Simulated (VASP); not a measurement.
Calculation: PBEsol GGA, VASP's PBE PAW potentials (set 64) (plane waves; VASP 6.6.1).

Input for VASP

**POSCAR**
```
Al
1
    0.0000000000     2.0497570000     2.0497570000
    2.0497570000     0.0000000000     2.0497570000
    2.0497570000     2.0497570000     0.0000000000
Al
1
Direct
  0.0000000000   0.0000000000   0.0000000000
```

### INCAR
```
# general
SYSTEM = Al
PREC   = Accurate
ENCUT  = 180
LREAL  = F   # projection in real space or not
LASPH  = T   # aspherical one-centre terms

# electronic loop
EDIFF  = 1E-6   # SCF stop (eV)
NELM   = 100   # most electronic steps
ALGO   = Normal

# smearing
ISMEAR = -1   # Fermi-Dirac
SIGMA  = 0.136

# functional
GGA    = PS   # PBEsol

# ions
ISIF   = 2   # forces and stress, cell fixed

# output
LWAVE  = F
LCHARG = F
```

### KPOINTS
```
Automatic mesh
0
Gamma
11 11 11
0 0 0
```

POTCAR, in this order: Al (PBE.64 set). Program: vasp_std.

What VASP printed:

### OSZICAR
```
       N       E                     dE             d eps       ncg     rms          rms(c)
DAV:   1    -0.362822837162E+01   -0.36282E+01   -0.54015E+02   670   0.137E+02
DAV:   2    -0.410403232931E+01   -0.47580E+00   -0.43407E+00   770   0.136E+01
DAV:   3    -0.410637279181E+01   -0.23405E-02   -0.23360E-02   690   0.862E-01
DAV:   4    -0.410637408493E+01   -0.12931E-05   -0.12940E-05   740   0.199E-02
DAV:   5    -0.410637408661E+01   -0.16800E-08   -0.63274E-09   685   0.425E-04    0.175E+00
DAV:   6    -0.408963383729E+01    0.16740E-01   -0.23766E-03   680   0.276E-01    0.970E-01
DAV:   7    -0.407822604470E+01    0.11408E-01   -0.63796E-03   680   0.450E-01    0.189E-01
DAV:   8    -0.407818742472E+01    0.38620E-04   -0.22506E-05   730   0.373E-02    0.591E-03
DAV:   9    -0.407818670341E+01    0.72131E-06   -0.37624E-07   495   0.355E-03
   1 F= -.40781867E+01 E0= -.40668877E+01  d E =-.225979E-01
```

**OUTCAR**
```
------------------------ aborting loop because EDIFF is reached ----------------------------------------
  FORCE on cell =-STRESS in cart. coord.  units (eV):
  Direction    XX          YY          ZZ          XY          YZ          ZX
  --------------------------------------------------------------------------------------
  Total       -0.4608413     -0.4608413     -0.4608413      0.0000000     -0.0000000      0.0000000
  in kB      -42.8671720    -42.8671720    -42.8671720      0.0000000     -0.0000000      0.0000000
  external PRESSURE =     -42.8671720 kB  Pullay stress =       0.0000000 kB
  volume of cell :       17.22
      direct lattice vectors                 reciprocal lattice vectors
     0.000000000  2.049757000  2.049757000    -0.243931354  0.243931354  0.243931354
     2.049757000  0.000000000  2.049757000     0.243931354 -0.243931354  0.243931354
     2.049757000  2.049757000  0.000000000     0.243931354  0.243931354 -0.243931354
 POSITION                                       TOTAL-FORCE (eV/Angst)
 -----------------------------------------------------------------------------------
      0.00000      0.00000      0.00000         0.000000      0.000000      0.000000
 -----------------------------------------------------------------------------------
    total drift:                               -0.000000     -0.000000     -0.000000
  FREE ENERGIE OF THE ION-ELECTRON SYSTEM (eV)
  ---------------------------------------------------
  free  energy   TOTEN  =        -4.0781867034 eV

  energy  without entropy=       -4.0555887878  energy(sigma->0) =       -4.06688775
```
(Selected blocks of OUTCAR.)

At this cut-off the stress carries a Pulay error, which pulls relaxed volumes low.

The structure comes from a computed database's Al entry; how it stands against other phases isn't given here. Its fcc cell was scaled and then held fixed, not relaxed at this level. The negative pressure shows that the cell is stretched and would shrink if relaxed. The run is one of a series of settings (ENCUT = 180 against the base run), some of them coarse on purpose.
